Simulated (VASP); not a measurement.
A convergence study with VASP on PbTe (rock salt): a few settings are varied, all else stays as given below, so the limit is that of these other settings. The cell's lengths are 1 % over those of the tabulated start and one atom is moved, so it is off equilibrium.

```
CELL_PARAMETERS angstrom
      0.00000     3.26230     3.26230
      3.26230     0.00000     3.26230
      3.26230     3.26230     0.00000
ATOMIC_POSITIONS crystal
  Te 0.50000 0.50000 0.50000
  Pb 0.99071 0.00929 0.00929
```

Calculation: PBE GGA, VASP's PBE PAW potentials (set 64) (plane waves; VASP). The last row used: 900 eV cut-off, 6×6×6 Γ-centred mesh, Gaussian smearing of 0.050 eV, potentials Te Pb.

Unless said otherwise, spin-orbit coupling is left out, though it shifts the bands of the heavy elements here. Gaps are read on the run's mesh, which can miss a band edge. Energies of different potentials or hybrids have different zeros.

```json
[
 {"setting": "ENCUT = 300, POTCAR Te Pb_d", "E (eV/atom)": "-3.7590", "pressure (GPa)": "0.56", "gap on the mesh (eV)": "0.812", "plane waves": "869"},
 {"setting": "ENCUT = 400, POTCAR Te Pb_d", "E (eV/atom)": "-3.7599", "pressure (GPa)": "0.82", "gap on the mesh (eV)": "0.812", "plane waves": "1283"},
 {"setting": "ENCUT = 520, POTCAR Te Pb_d", "E (eV/atom)": "-3.7599", "pressure (GPa)": "0.83", "gap on the mesh (eV)": "0.812", "plane waves": "1893"},
 {"setting": "ENCUT = 700, POTCAR Te Pb_d", "E (eV/atom)": "-3.7599", "pressure (GPa)": "0.87", "gap on the mesh (eV)": "0.812", "plane waves": "2954"},
 {"setting": "ENCUT = 900, POTCAR Te Pb_d", "E (eV/atom)": "-3.7599", "pressure (GPa)": "0.86", "gap on the mesh (eV)": "0.812", "plane waves": "4279"},
 {"setting": "ENCUT = 300, POTCAR Te_GW Pb_d", "E (eV/atom)": "?", "pressure (GPa)": "?", "gap on the mesh (eV)": "0.811", "plane waves": "869"},
 {"setting": "ENCUT = 400, POTCAR Te_GW Pb_d", "E (eV/atom)": "-3.7619", "pressure (GPa)": "0.79", "gap on the mesh (eV)": "0.811", "plane waves": "1283"},
 {"setting": "ENCUT = 520, POTCAR Te_GW Pb_d", "E (eV/atom)": "-3.7618", "pressure (GPa)": "0.80", "gap on the mesh (eV)": "0.811", "plane waves": "1893"},
 {"setting": "ENCUT = 700, POTCAR Te_GW Pb_d", "E (eV/atom)": "-3.7618", "pressure (GPa)": "0.84", "gap on the mesh (eV)": "0.811", "plane waves": "2954"},
 {"setting": "ENCUT = 900, POTCAR Te_GW Pb_d", "E (eV/atom)": "-3.7620", "pressure (GPa)": "0.84", "gap on the mesh (eV)": "0.811", "plane waves": "4279"},
 {"setting": "ENCUT = 300, POTCAR Te Pb", "E (eV/atom)": "-3.7680", "pressure (GPa)": "0.73", "gap on the mesh (eV)": "0.813", "plane waves": "869"},
 {"setting": "ENCUT = 400, POTCAR Te Pb", "E (eV/atom)": "-3.7680", "pressure (GPa)": "0.73", "gap on the mesh (eV)": "0.813", "plane waves": "1283"},
 {"setting": "ENCUT = 520, POTCAR Te Pb", "E (eV/atom)": "-3.7681", "pressure (GPa)": "0.73", "gap on the mesh (eV)": "0.814", "plane waves": "1893"},
 {"setting": "ENCUT = 700, POTCAR Te Pb", "E (eV/atom)": "-3.7681", "pressure (GPa)": "0.74", "gap on the mesh (eV)": "0.813", "plane waves": "2954"},
 {"setting": "ENCUT = 900, POTCAR Te Pb", "E (eV/atom)": "-3.7681", "pressure (GPa)": "0.73", "gap on the mesh (eV)": "0.813", "plane waves": "4279"}
]
```

### Question
Complete the blanks.

### Answer

- ENCUT = 300, POTCAR Te_GW Pb_d, E (eV/atom): -3.7610
- ENCUT = 300, POTCAR Te_GW Pb_d, pressure (GPa): 0.53

Left out are rungs that failed or repeat a setting and relaxations that didn't move; long series are thinned to 24 rows.

The compound is PbTe in the rock salt structure. The cell was not relaxed at this level, it is distorted from the ideal structure.
